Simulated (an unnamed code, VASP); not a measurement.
# One calculation of BeB3, two programs

```xyz
4
Lattice="2.9189 0.0000 0.0000 0.0000 2.9189 0.0000 0.0000 0.0000 2.9189" Properties=species:S:1:pos:R:3 pbc="T T T"
Be    0.0000    0.0000    0.0000
B     1.4594    1.4594    0.0000
B     0.0000    1.4594    1.4594
B     1.4594    0.0000    1.4594
```

Change from the starting cell: species swapped into the Ti3Cu type (P4/mmm, No. 123).

Alike in both runs: functional PBE; k mesh 6 × 6 × 6; occupations gaussian, width 0.1 eV; no spin polarisation.

The unnamed code relaxed the structure, and its values are those at the end. VASP's run is a single point on that final structure, the one shown.

|  | VASP | unnamed code |
| --- | --- | --- |
| version | VASP 6.6.1 | unnamed code |
| potentials or method | VASP PAW PBE potentials, release 64 (Be, B) | scalar-relativistic, plane waves, PAW |
| plane-wave cutoff (eV) | 520 | 420 |
| valence electrons in the cell | 11 | 11 |

The unnamed code gave:

* gap on the k mesh at the Fermi level (eV): none
* pressure (GPa): 0.0

Estimate VASP's values.

gap on the k mesh at the Fermi level (eV): none; pressure (GPa): 0.1.

A gap of «none» marks a metal or a gap that the smearing closes.

Cost of the runs:

|  | unnamed code | VASP |
| --- | --- | --- |
| wall time | 4.9 s | not given |
| run on | 1 thread | 1 core |
| processor | Intel Xeon 6975P-C (Granite Rapids) | Intel Xeon Platinum 8488C (Sapphire Rapids) |
| launch command | `dft run input.yaml --threads 1 --pin off --max-ram 2048MiB --backend cpu --events-out ev --progress --plain --runs-dir out` | `mpirun -np 1 vasp_std > vasp.out` |

Each time is that of a single run on a host shared with other jobs, which can slow it. The unnamed code's time covers its whole relaxation, of 10 steps. The unnamed code was a development build.
